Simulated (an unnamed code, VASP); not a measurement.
# AlN: VASP beside the unnamed code

One calculation is typed for both programs; each brings its own data sets. How far apart do they land? The cell is taken from a series of runs on this material, whose earlier steps may have relaxed, scaled, displaced or heated it; both programs get it as it stands.

Program: the unnamed code. Level of theory: plane waves, with VASP 6.6.1 beside it; PBEsol. Results are calculated unless marked as measured.

### Step 1. Set-up

Symmetry: P6_3mc, No. 186, hexagonal system. The conventional cell has a = 3.110 Å, b = 3.110 Å, c = 5.000 Å, α = 90.00°, β = 90.00°, γ = 120.00°. Nearest to Al lie 4 N at 1.88 to 1.90 Å. Nearest to N lie 4 Al at 1.88 to 1.90 Å. Farther neighbours and most contacts between anions are not listed.

Structure file:

```cif
data_structure
_symmetry_space_group_name_H-M 'P6_3mc'
_symmetry_Int_Tables_number 186
_cell_length_a 3.1100
_cell_length_b 3.1100
_cell_length_c 5.0000
_cell_angle_alpha 90.000
_cell_angle_beta 90.000
_cell_angle_gamma 120.000
_cell_volume 41.88
loop_
_atom_site_label
_atom_site_type_symbol
_atom_site_symmetry_multiplicity
_atom_site_Wyckoff_symbol
_atom_site_fract_x
_atom_site_fract_y
_atom_site_fract_z
_atom_site_occupancy
Al1 Al 2 b 0.33333 0.66667 0.00000 1
N1 N 2 b 0.33333 0.66667 0.37500 1
```

### Step 2. The unnamed code: relaxation of cell and atoms, PBEsol, pair 1

The unnamed code runs on its PAW soft_1 files.

The relaxed volume is the usual yardstick between codes: in a stiff, nearly cubic crystal its relative difference is about their pressure difference at one cell divided by the bulk modulus.

File input.yaml:

```yaml
crystal:
  lattice:
    - [3.11, 0.0, 0.0]
    - [-1.555, 2.69333901, 0.0]
    - [0.0, 0.0, 5.0]
  atoms:
    - { symbol: Al, position: [0.33333333, 0.66666667, 0.0] }
    - { symbol: Al, position: [0.66666667, 0.33333333, 0.5] }
    - { symbol: "N", position: [0.33333333, 0.66666667, 0.375] }
    - { symbol: "N", position: [0.66666667, 0.33333333, 0.875] }
kpoints:
  mp_grid: { grid: [11, 11, 6] }
scf:
  occupations: { method: fermi_dirac, width: 0.02 }
hamiltonian:
  xc: pbesol
  pseudopotentials: { kind: paw, paw: { folder: soft_1 }, xc_functional: pbe }
basis:
  ecutwfc: 600
output:
  forces: true
  stress: true
relax:
  f_tol: 0.005
  max_steps: 70
  cell: { stress_tol: 0.02, p_target: 0 }
```

Run with:

```console
$ dft run input.yaml --threads 4 --pin off --max-ram 10240MiB --backend cpu --events-out ev --progress --plain --runs-dir out
```

Numbers of over 12 decimals in the logs are rounded to 6 here.

The program printed:

```text
Engine: dft, aarch64-unknown-linux-gnu
Pseudopotentials: kind: paw
Pseudopotential: Al, paw, valence charge 3, recommended cutoff 420 eV (normal), soft_1/Al.paw
Pseudopotential: N, paw, valence charge 5, recommended cutoff 420 eV (normal), soft_1/N.paw
Functional definition: PBEsol
  exchange = pbesol_x
  correlation = pbesol_c
Crystal: 4 atoms, lattice volume = 41.881 Å³
Basis set: ecut = 600 eV, 1387 PW (Γ), exchange–correlation on 50×50×80 points (8 copies of the dense FFT grid, shifted against one another)
Bands: 12, of which v1, the nominal top of the filled ones, is band 8 counted from 1 (7 counted from 0)
Symmetry: 12 space group operations
Space group: P63mc (ITA 186), of the structure as read, at distance tolerance 3.5e-5 Å
k-points: 64 of 726 (time reversal used)
Non-local potential: Al, projectors of the file, l = 0: 2, l = 1: 2, l = 2: 1
Non-local potential: N, projectors of the file, l = 0: 2, l = 1: 2, l = 2: 1
PAW form: soft (Blöchl's): semilocal exchange-correlation on the pseudo side does not see the compensation charge
PAW frozen core: Al, regenerated for the run's functional, and the local potential with it (the file was generated under x = pbe(κ = 0.804, μ = 0.219515), c = pbe(β = 0.066725))
PAW frozen core: N, regenerated for the run's functional, and the local potential with it (the file was generated under x = pbe(κ = 0.804, μ = 0.219515), c = pbe(β = 0.066725))
PAW one-centre angular grid: Al, 110 points (default); XC on 64 Gauss nodes
PAW one-centre angular grid: N, 110 points (default); XC on 64 Gauss nodes
Initial density: superposition of atomic densities (chi_scale 0.1, normalization cell, long waves kept (reshape's long-wave potential 0.00 eV rms))
Initial wavefunctions: pseudopotential atomic-orbital guess
Functional: x = pbesol(κ = 0.804, μ = 0.123457), c = pbesol(β = 0.046)
SCF iter   1: F=—  HF=-1814.631949 eV  |F-HF|=—  |Δ(HF+E_count)|=         —  Δρ=1.30e-1  dr2=8.76e0  ethr=3.10e-3  ⟨swp⟩=5.8  Hψ=4919  notcnv=0
preconditioner: auto → none  [insulator: Δε(μ)=5.484 eV  Ē_g=14.121 eV  σ=0.020 eV  W_gap=1.00  n_scr=2 (ndim 8)  ℏωp=23.0 eV  f_vac=0.000  D(μ)=0.00/eV (n_scr^D=0)  ε∞_Penn≈3.6]
SCF iter   2: F=—  HF=-1812.034360 eV  |F-HF|=—  |Δ(HF+E_count)|=    2.60e0  Δρ=3.49e-2  dr2=3.65e-1  ethr=3.10e-3  ⟨swp⟩=3.0  Hψ=2267  notcnv=0
SCF iter   3: F=—  HF=-1811.928648 eV  |F-HF|=—  |Δ(HF+E_count)|=   1.06e-1  Δρ=1.29e-2  dr2=4.05e-2  ethr=2.28e-3  ⟨swp⟩=1.0  Hψ=856  notcnv=0
SCF iter   4: F=—  HF=-1811.918162 eV  |F-HF|=—  |Δ(HF+E_count)|=   1.05e-2  Δρ=4.59e-4  dr2=4.72e-5  ethr=2.53e-4  ⟨swp⟩=2.0  Hψ=1023  notcnv=0
SCF iter   5: F=—  HF=-1811.918204 eV  |F-HF|=—  |Δ(HF+E_count)|=   4.13e-5  Δρ=5.53e-5  dr2=5.11e-7  ethr=2.95e-7  ⟨swp⟩=2.0  Hψ=1265  notcnv=0
SCF iter   6: F=-1811.918204 eV  HF=-1811.918204 eV  |F-HF|=1.04e-8  |Δ(HF+E_count)|=   1.76e-8  Δρ=5.85e-6  dr2=1.30e-8  ethr=6.25e-10  ⟨swp⟩=4.0  Hψ=2552  notcnv=0
SCF 1 converged in 6 iterations: F = -1811.918204 eV  dr2 = 1.30e-8
  greatest PAW one-centre occupation: 0.787 electrons in one spin orbital (limit 2), on the N atom at site 3 (counted from 0), in its partial waves of l = 0
relax step   1: F+E_penalty+E_count = -1811.91820363 eV  Δ(F+E_penalty+E_count) = +0.000e0 eV  max|allowed force component| = 4.152e-1 eV/Å  Δτ_max = 0.0000 Å  P = +0.004 GPa  Ω = 41.881 Å³  (6 SCF iters, dr2 threshold 1.00e-7 eV, accepted)
[...]
relax step   4: F+E_penalty+E_count = -1811.93106500 eV  Δ(F+E_penalty+E_count) = -1.416e-3 eV  max|allowed force component| = 1.415e-3 eV/Å  Δτ_max = 0.0018 Å  P = -0.018 GPa  Ω = 41.840 Å³  energy of the carried Pulay correction = +2.804e-6 eV  (6 SCF iters, dr2 threshold 4.00e-7 eV, accepted)
[...]
relax step   5: F+E_penalty+E_count = -1811.93106577 eV  Δ(F+E_penalty+E_count) = -7.615e-7 eV  max|allowed force component| = 6.470e-5 eV/Å  Δτ_max = 0.0001 Å  P = +0.002 GPa  Ω = 41.836 Å³  energy of the carried Pulay correction = +3.059e-6 eV  (7 SCF iters, accepted)
[...]
relax step   6: F+E_penalty+E_count = -1811.93106334 eV  Δ(F+E_penalty+E_count) = +2.424e-6 eV  max|allowed force component| = 7.063e-5 eV/Å  Δτ_max = 0.0000 Å  P = +0.002 GPa  Ω = 41.836 Å³  stress off target by 2.91e-3 GPa  SCF on the basis re-selected at this cell (its energy is not comparable with the rows above)  (8 SCF iters)
basis re-selected at this cell: Δ(F+E_penalty+E_count) = +2.424e-6 eV, ΔP = -0.000 GPa vs the last step (what re-selecting the basis moved, of the pressure what is left beyond the Pulay correction that the steps carried, after the strain that the cell walked since its last selection, with what the two solves' SCF thresholds leave and, on support functions, any second-order correction that the steps lacked; it is no m [...]
SCF converged after 8 iterations
Free energy (F): -1811.931063 eV
Harris-Foulkes:  -1811.931063 eV  (|F-HF|=9.09e-13)
Internal energy: -1811.931063 eV  (E = F + TS)
E sigma→0 (E₀):  -1811.931063 eV
Fermi energy:    9.089123 eV
--- Per-component energies (eV) ---
  E_band       = 28.470946
  E_kinetic    = 311.902307
  E_local      = -418.956013  (includes V_loc(G=0)·N_el)
  E_nonlocal   = 89.759799
  E_hartree    = 153.503157
  E_xc         = -195.966330
  E_vxc        = -212.983355  (∫ρ·V_xc dr)
  E_paw        = -1160.754107  (= ΣΔE_a)
  E_vpaw       = -48.258130  (= ΣTr[D̂ρ^β])
  E_aug_tail   = 0.000024  (compensation charges beyond the density's cutoff)
  E_ewald      = -591.514376
  E_core_change = 0.094476  (= ΣΔE_core)
  E_smearing   = -0.000000  (= −TS)
  E_closure    = 0.000000  (closes the sum)
  Σ components = -1811.931063   (vs F -1811.931063, Δ=0.00e0)
--- Forces (eV/Å), atoms counted from 1 ---
  atom   1  Al     0.00000000     0.00000000    -0.00007090
  atom   2  Al     0.00000000    -0.00000000    -0.00007090
  atom   3  N     -0.00000000    -0.00000000     0.00007037
  atom   4  N      0.00000000     0.00000000     0.00007037
  max |Σ_I F_I| component: 1.06e-6 eV/Å
--- Stress (GPa, compression-positive) ---
        0.001195       0.000000       0.000000
       -0.000000       0.001195       0.000000
        0.000000       0.000000       0.002911
  P = ⅓ Tr σ = 0.0018 GPa (0.018 kbar)
--- Relaxed structure (5 steps of the walk, 5 accepted, 1 SCFs on fresh bases) ---
  F+E_penalty+E_count = -1811.93106334 eV   max|allowed force component| = 7.063e-5 eV/Å   (the final SCF, on the basis selected at the relaxed cell)
  cell:  # Å, volume = 41.8358 Å³
    - [3.113522, 0, -3.8234609982555364e-19]
    - [-1.556761, 2.696389, 1.911730499127764e-19]
    - [-6.147043400727934e-19, 0, 4.983264]
  atoms:
    - { symbol: Al, position: [0.333333, 0.666667, -0.00349032] }
    - { symbol: Al, position: [0.666667, 0.333333, 0.496510] }
    - { symbol: N, position: [0.333333, 0.666667, 0.378490] }
    - { symbol: N, position: [0.666667, 0.333333, 0.878490] }
```

Together with a second run for the bands and any earlier pass of the relaxation (not shown), it took 17 s on 4 threads of Arm Neoverse N1, shared host.

Reading the cycles: dr2 is the Hartree energy of the density residual (eV), the measure of convergence; HF is the Harris–Foulkes estimate of the energy, which meets the free energy F at convergence.

### Step 3. VASP: relaxation of cell and atoms, PBEsol, pair 1

The same cell, functional, mesh and smearing now go to VASP, with its own data sets.

Lines of VASP's logs that name or quote its potential files are left out.

File INCAR:

```
SYSTEM = AlN
PREC = Accurate
ENCUT = 600
EDIFF = 1E-07
NELM = 120
ISMEAR = -1
SIGMA = 0.02
LREAL = .FALSE.
ALGO = Normal
GGA = PS
NBANDS = 14
LORBIT = 11
LWAVE = .FALSE.
LCHARG = .FALSE.
ISIF = 3
IBRION = 2
NSW = 80
EDIFFG = -0.005
LASPH = .TRUE.
GGA_COMPAT = .FALSE.
NELMIN = 4
EFERMI = MIDGAP
KPAR = 4
```

File POSCAR:

```
AlN
1.0
    3.1100000000      0.0000000000      0.0000000000
   -1.5550000000      2.6933390100      0.0000000000
    0.0000000000      0.0000000000      5.0000000000
Al N
2 2
Direct
    0.3333333433      0.6666666767      0.0000000000
    0.6666666767      0.3333333433      0.5000000000
    0.3333333433      0.6666666767      0.3750000000
    0.6666666767      0.3333333433      0.8750000000
```

File KPOINTS:

```
Automatic mesh
0
Gamma
11 11 6
0 0 0
```

PAW data sets: Al and N (PBE family, release 64).

Run with:

```console
$ mpirun -np 4 vasp_std
```

The program printed:

```text
[banner, memory and clock lines left out]
running    4 mpi-ranks, on    1 nodes
 distrk:  each k-point on    1 cores,    4 groups
 distr:  one band on    1 cores,    1 groups

 POSCAR found type information on POSCAR AlN
 POSCAR found :  2 types and       4 ions
|                                                                             |
|               ----> ADVICE to this user running VASP <----                  |
|                                                                             |
|     You enforced a specific xc type in the INCAR file but a different       |
|     [... a line on the potential file left out ...]
|     I HOPE YOU KNOW WHAT YOU ARE DOING!                                     |
|                                                                             |

 LDA part: xc-table for (Slater+PW92), standard interpolation
 POSCAR, INCAR and KPOINTS ok, starting setup
 FFT: planning ... GRIDC
 FFT: planning ... GRID_SOFT
 FFT: planning ... GRID
 WAVECAR not read
 entering main loop
       N       E                     dE             d eps       ncg     rms          rms(c)
DAV:   1     0.519973255043E+02    0.51997E+02   -0.81401E+03  1792   0.115E+03
DAV:   2    -0.313515266789E+02   -0.83349E+02   -0.76042E+02  2426   0.227E+02
DAV:   3    -0.357227418299E+02   -0.43712E+01   -0.43540E+01  2428   0.558E+01
DAV:   4    -0.357548696239E+02   -0.32128E-01   -0.32123E-01  2020   0.524E+00
DAV:   5    -0.357552741527E+02   -0.40453E-03   -0.40450E-03  2416   0.584E-01    0.117E+01
DAV:   6    -0.313479557958E+02    0.44073E+01   -0.12008E+01  2302   0.268E+01    0.420E+00
DAV:   7    -0.313401679414E+02    0.77879E-02   -0.72929E-01  2026   0.616E+00    0.286E+00
DAV:   8    -0.313083342948E+02    0.31834E-01   -0.85636E-02  2182   0.281E+00    0.528E-01
DAV:   9    -0.313024971188E+02    0.58372E-02   -0.18910E-02  2476   0.104E+00    0.248E-01
DAV:  10    -0.313028674540E+02   -0.37034E-03   -0.16283E-03  2056   0.297E-01    0.159E-01
DAV:  11    -0.313027742651E+02    0.93189E-04   -0.18780E-04  2374   0.110E-01    0.330E-02
DAV:  12    -0.313027735904E+02    0.67478E-06   -0.62198E-06  2212   0.235E-02    0.678E-03
DAV:  13    -0.313027731741E+02    0.41626E-06   -0.37626E-06  2416   0.156E-02    0.364E-03
DAV:  14    -0.313027732178E+02   -0.43723E-07   -0.19353E-07  1668   0.379E-03
   1 F= -.31302773E+02 E0= -.31302773E+02  d E =-.313028E+02
[...]
2 F= -.31306313E+02 E0= -.31306313E+02  d E =-.353978E-02
[...]
3 F= -.31313255E+02 E0= -.31313255E+02  d E =-.104822E-01
[...]
4 F= -.31315306E+02 E0= -.31315306E+02  d E =-.205065E-02
[...]
5 F= -.31315779E+02 E0= -.31315779E+02  d E =-.252313E-02
[...]
6 F= -.31315779E+02 E0= -.31315779E+02  d E =-.252346E-02
[...]
7 F= -.31315778E+02 E0= -.31315778E+02  d E =0.661538E-06
 trial-energy change:    0.000001  1 .order   -0.000000   -0.000049    0.000049
 step:   0.5144(harm=  0.5264)  dis= 0.00017  next Energy=   -31.315791 (dE=-0.120E-04)
 bond charge predicted
       N       E                     dE             d eps       ncg     rms          rms(c)
DAV:   1    -0.313158086682E+02   -0.30407E-04   -0.64937E-04  1918   0.215E-01    0.282E-02
DAV:   2    -0.313157907718E+02    0.17896E-04   -0.46651E-05  2110   0.554E-02    0.791E-03
DAV:   3    -0.313157906896E+02    0.82198E-07   -0.40291E-06  2170   0.160E-02    0.252E-03
DAV:   4    -0.313157906806E+02    0.90497E-08   -0.20344E-07  1898   0.388E-03
   8 F= -.31315791E+02 E0= -.31315791E+02  d E =-.117940E-04
 curvature:  -0.28 expect dE=-0.480E-07 dE for cont linesearch -0.378E-09
 trial: gam=-0.00307 g(F)=  0.496E-09 g(S)=  0.171E-06 ort =-0.259E-06 (trialstep = 0.944E+00)
 search vector abs. value=  0.174E-06
 reached required accuracy - stopping structural energy minimisation
```

Hardware: 4 MPI ranks of Intel Xeon Platinum 8259CL at 2.50GHz (Skylake/Cascade Lake), shared host.

Parts of OUTCAR (step 3):

```text
ion  position               nearest neighbor table
   1  0.333  0.667  0.000-   3 1.88   4 1.90   4 1.90   4 1.90   2 3.08   2 3.08   2 3.08   2 3.08
                             2 3.08   2 3.08
   2  0.667  0.333  0.500-   4 1.88   3 1.90   3 1.90   3 1.90   1 3.08   1 3.08   1 3.08   1 3.08
                             1 3.08   1 3.08
   3  0.333  0.667  0.375-   1 1.88   2 1.90   2 1.90   2 1.90
   4  0.667  0.333  0.875-   2 1.88   1 1.90   1 1.90   1 1.90

  LATTYP: Found a hexagonal cell.
 ALAT       =     3.1100000000
 C/A-ratio  =     1.6077170418

 Subroutine GETGRP returns: Found 12 space group operations
 (whereof  6 operations were pure point group operations)

The static configuration has the point symmetry C_3v.
 The point group associated with its full space group is C_6v.

 Found     64 irreducible k-points:

   k-points           NKPTS =     64   k-points in BZ     NKDIM =     64   number of bands    NBANDS=     14

   dimension x,y,z NGX =    28 NGY =   28 NGZ =   40
   dimension x,y,z NGXF=    56 NGYF=   56 NGZF=   80

   ENCUT  =  600.0 eV  44.10 Ry    6.64 a.u.   6.21  6.21  9.99*2*pi/ulx,y,z

   NELECT =      16.0000    total number of electrons

 k-points in reciprocal lattice and weights: Automatic mesh
   0.00000000  0.00000000  0.00000000       0.001
   0.09090909 -0.00000000  0.00000000       0.008
   0.18181818  0.00000000  0.00000000       0.008
   0.27272727  0.00000000  0.00000000       0.008
   0.36363636  0.00000000  0.00000000       0.008
   0.45454545  0.00000000  0.00000000       0.008
   0.09090909  0.09090909  0.00000000       0.008
   0.18181818  0.09090909  0.00000000       0.017
   0.27272727  0.09090909  0.00000000       0.017
[...]
0.27272727  0.27272727  0.50000000       0.008
   0.36363636  0.27272727  0.50000000       0.008

 average (electrostatic) potential at core
       1 -71.3805       2 -71.3805       3 -60.0089       4 -60.0089

 E-fermi :   8.1178

 k-point     1 :       0.0000    0.0000    0.0000
  band No.  band energies     occupation
    ...
      4       5.1788      2.00000
      5       5.1788      2.00000
      6       5.8336      2.00000
      7       5.8336      2.00000
      8       6.0590      2.00000
      9      10.1766      0.00000
     10      12.6104      0.00000
     11      16.5572      0.00000
     12      17.0808      0.00000
     13      17.0808      0.00000
    ...

 k-point     2 :       0.0909   -0.0000    0.0000
  band No.  band energies     occupation
    ...
      4       4.6870      2.00000
      5       5.0397      2.00000
      6       5.3476      2.00000
      7       5.8179      2.00000
      8       6.0125      2.00000
      9      10.6677      0.00000
     10      13.0426      0.00000
     11      16.1152      0.00000
     12      16.3749      0.00000
     13      17.3862      0.00000
    ...

 k-point     3 :       0.1818    0.0000    0.0000
  band No.  band energies     occupation
    ...
      4       3.5316      2.00000
      5       4.3605      2.00000
      6       4.7251      2.00000
      7       5.7358      2.00000
      8       5.8466      2.00000
      9      11.6080      0.00000
     10      13.7339      0.00000
     11      14.8834      0.00000
     12      15.6684      0.00000
     13      18.1028      0.00000
    ...

  Total       -0.0016941     -0.0016941      0.0029078      0.0000000      0.0000000      0.0000000
  in kB       -0.0649147     -0.0649147      0.1114212      0.0000000      0.0000000      0.0000000
  external PRESSURE =      -0.0061361 kB  Pullay stress =       0.0000000 kB

  energy-cutoff  :      600.00
  volume of cell :       41.81
      direct lattice vectors                 reciprocal lattice vectors
     3.113085018 -0.000000000  0.000000000     0.321224764  0.185459204  0.000000000
    -1.556542509  2.696010714 -0.000000000    -0.000000000  0.370918407  0.000000000
    -0.000000000 -0.000000000  4.981848746    -0.000000000 -0.000000000  0.200728696

 POSITION                                       TOTAL-FORCE (eV/Angst)
 -----------------------------------------------------------------------------------
      0.00000      1.79734      4.96437        -0.000000     -0.000000     -0.000051
      1.55654      0.89867      2.47345         0.000000      0.000000     -0.000051
      0.00000      1.79734      1.88567         0.000000      0.000000      0.000051
      1.55654      0.89867      4.37659        -0.000000     -0.000000      0.000051
 -----------------------------------------------------------------------------------
    total drift:                               -0.000010     -0.000018      0.000320

  FREE ENERGIE OF THE ION-ELECTRON SYSTEM (eV)
  ---------------------------------------------------
  free  energy   TOTEN  =       -31.3157906806 eV

  energy  without entropy=      -31.3157906806  energy(sigma->0) =      -31.31579068

 reached required accuracy - stopping structural energy minimisation

 total charge
# of ion       s       p       d       tot
------------------------------------------
    1        0.369   0.442   0.000   0.811
    2        0.369   0.442   0.000   0.811
    3        1.214   2.618   0.000   3.833
    4        1.214   2.618   0.000   3.833
--------------------------------------------------
tot          3.166   6.120   0.000   9.286

[... 3 further parts left out ...]
```

CONTCAR:

```
AlN
   1.00000000000000
     3.1130850182737886   -0.0000000000000000    0.0000000000000000
    -1.5565425091368943    2.6960107142086760   -0.0000000000000000
    -0.0000000000000000   -0.0000000000000000    4.9818487460675298
  Al              N
     2     2
Direct
     0.3333333432999979    0.6666666766999967    0.9964923780932160
     0.6666666766999967    0.3333333432999979    0.4964923780932160
     0.3333333432999979    0.6666666766999967    0.3785076219067840
     0.6666666766999967    0.3333333432999979    0.8785076219067840
```

### Step 4. Comparison

Known differences besides the potentials themselves: the unnamed code makes its cores anew for this functional, VASP keeps those of its PBE data sets; the unnamed code adds a Pulay correction to the stress that steers its cell, VASP none. Total energies have different zeros and are not compared.

Both answers:

```csv
quantity,unnamed code,VASP,difference
volume (Å³),41.84,41.81,+0.06 %
"edge a after relaxation, in the typed setting (Å)",3.114,3.113,+0.01 %
"edge c after relaxation, in the typed setting (Å)",4.983,4.982,+0.03 %
```

(Part 1 of 2 ends here.)

[Lines on the potential files, build, host, timing and source positions are cut from VASP's logs without a mark.]

[Logs are printed without paths, hosts, clocks, repeated set-up lines and the standing remarks that a program may print on its own settings, such as how far it seeks lower states.]

[Hosts, paths, dates, database ids (printed as entryN), source tags and the programs' standing remarks are cut or masked in the printed files.]

[VASP runs that did not converge can be left out without a line of their own.]
